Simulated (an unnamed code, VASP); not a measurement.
## Two plane-wave programs on K2SiB2

Contents of INCAR:

```
PREC = Accurate ; ENCUT = 520
EDIFF = 1E-6 ; ISMEAR = 0
SIGMA = 0.1 ; LREAL = F
LASPH = T ; NELM = 80
ALGO = Normal ; ISIF = 2
LWAVE = F ; LCHARG = T
GGA = PE ; LELF = T
LVHAR = T ; NBANDS = 22
```

File KPOINTS:

```
Automatic mesh
0
Gamma
  6 6 4
```

Contents of POSCAR:

```
K2SiB2
1.0
    3.8351053300      0.0000000000      0.0000000000
   -1.9175526700      3.3212986500      0.0000000000
    0.0000000000      0.0000000000      5.7871914500
K Si B
2 1 2
Direct
    0.0000000000      0.0000000000      0.7799335000
    0.0000000000      0.0000000000      0.2200665000
    0.0000000000      0.0000000000      0.0000000000
    0.3333333300      0.6666666700      0.5000000000
    0.6666666700      0.3333333300      0.5000000000
```

Input for the unnamed code:

```yaml
crystal:
  lattice:
    - [3.83510533, 0.0, 0.0]
    - [-1.91755267, 3.32129865, 0.0]
    - [0.0, 0.0, 5.78719145]
  atoms:
    - { symbol: K, position: [0.0, 0.0, 0.7799335] }
    - { symbol: K, position: [0.0, 0.0, 0.2200665] }
    - { symbol: Si, position: [0.0, 0.0, 0.0] }
    - { symbol: B, position: [0.33333333, 0.66666667, 0.5] }
    - { symbol: B, position: [0.66666667, 0.33333333, 0.5] }
basis:
  ecutwfc: 420
kpoints:
  mp_grid: { grid: [6, 6, 4] }
hamiltonian:
  xc: pbe
scf:
  occupations: { method: gaussian, width: 0.1 }
  lower_state_search: "off"
output:
  forces: true
  stress: true
  eigenvalues: true
```

Alike in both runs: task single point; functional PBE; k mesh 6 × 6 × 4; occupations gaussian, width 0.1 eV; no spin polarisation.

|  | VASP | unnamed code |
| --- | --- | --- |
| version | VASP 6.6.1 | unnamed code |
| potentials or method | VASP PAW PBE potentials, release 64 (K_sv, Si, B) | scalar-relativistic, plane waves, PAW |
| plane-wave cutoff (eV) | 520 | 420 |
| valence electrons in the cell | 28 | 28 |

|  | VASP | unnamed code | unnamed code less VASP |
| --- | --- | --- | --- |
| gap on the k mesh at the Fermi level (eV) | none | none | - |
| rms of the force components (eV/Å) | 27.403 | 37.020 | +9.6176 |

Atom by atom the forces differ by 9.618 eV/Å (rms over components). A gap of «none» marks a metal or a gap that the smearing closes. The functional is the same, so the differences come from potentials, cutoffs and numerics.

Caveats: forces of over 1 eV/Å show positions far from the minimum, so gaps and moduli don't describe the material at rest.

Run times:

|  | unnamed code | VASP |
| --- | --- | --- |
| wall time | 9 s | not given |
| run on | 1 thread | 1 core |
| processor | Intel Xeon Platinum 8259CL (Skylake/Cascade Lake) | Intel Xeon Platinum 8488C (Sapphire Rapids) |
| launch command | `dft run input.yaml --threads 1 --pin off --max-ram 2048MiB --backend cpu --events-out ev --progress --plain --runs-dir out` | `mpirun -np 1 vasp_std > vasp.out` |

Each time is that of a single run on a shared host, so it is rough. A time includes anything else that the run computed. The unnamed code was a development build. These times show the scale of the cost.
